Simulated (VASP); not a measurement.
A convergence study with VASP on Gd (hcp): a few settings are varied, all else stays as given below, so the limit is that of these other settings. The cell's lengths are 1 % over those of the tabulated start and one atom is moved, so it is off equilibrium.

```xyz
2
Lattice="1.8332 -3.1751 0.0000 1.8332 3.1751 0.0000 0.0000 0.0000 5.8378" Properties=species:S:1:pos:R:3 pbc="T T T"
Gd     1.8332     1.0584     1.4594
Gd     1.8938    -1.0584     4.3783
```

All values below come from PBE GGA, VASP's PBE PAW potentials (set 64) (plane waves; VASP). The last row used: LREAL = Auto, 600 eV cut-off, 10×10×5 Γ-centred mesh, first-order Methfessel-Paxton smearing of 0.10 eV, potentials Gd_3.

The 4f electrons are frozen in the core of the lanthanide potential, so the 4f levels and their magnetism are missing (real Gd is a magnetic metal).

```tsv
setting	E (eV/atom)	pressure (GPa)	plane waves
ENCUT = 300, LREAL = .FALSE., PREC = Normal	(withheld)	-1.35	818
ENCUT = 400, LREAL = .FALSE., PREC = Normal	-4.5779	-1.32	1254
ENCUT = 500, LREAL = .FALSE., PREC = Normal	-4.5781	-1.32	1749
ENCUT = 600, LREAL = .FALSE., PREC = Normal	-4.5782	-1.32	2321
ENCUT = 500, LREAL = .FALSE., PREC = Accurate	-4.5781	-1.32	1749
ENCUT = 600, LREAL = .FALSE., PREC = Accurate	-4.5782	-1.32	2321
ENCUT = 300, LREAL = Auto, PREC = Normal	-4.5774	-1.35	818
ENCUT = 400, LREAL = Auto, PREC = Normal	-4.5781	-1.32	1254
ENCUT = 500, LREAL = Auto, PREC = Normal	-4.5783	-1.32	1749
ENCUT = 600, LREAL = Auto, PREC = Normal	(withheld)	(withheld)	2321
ENCUT = 300, LREAL = Auto, PREC = Accurate	-4.5774	-1.35	818
ENCUT = 400, LREAL = Auto, PREC = Accurate	-4.5781	-1.32	1254
ENCUT = 500, LREAL = Auto, PREC = Accurate	-4.5783	-1.32	1749
ENCUT = 600, LREAL = Auto, PREC = Accurate	-4.5785	-1.32	2321
```

Q: Complete the blanks.

A: 
- ENCUT = 300, LREAL = .FALSE., PREC = Normal, E (eV/atom): -4.5771
- ENCUT = 600, LREAL = Auto, PREC = Normal, E (eV/atom): -4.5784
- ENCUT = 600, LREAL = Auto, PREC = Normal, pressure (GPa): -1.31

Left out are rungs that failed or repeat a setting and relaxations that didn't move; long series are thinned to 24 rows.

The compound is Gd in the hcp structure. The cell was not relaxed at this level, it is distorted from the ideal structure.
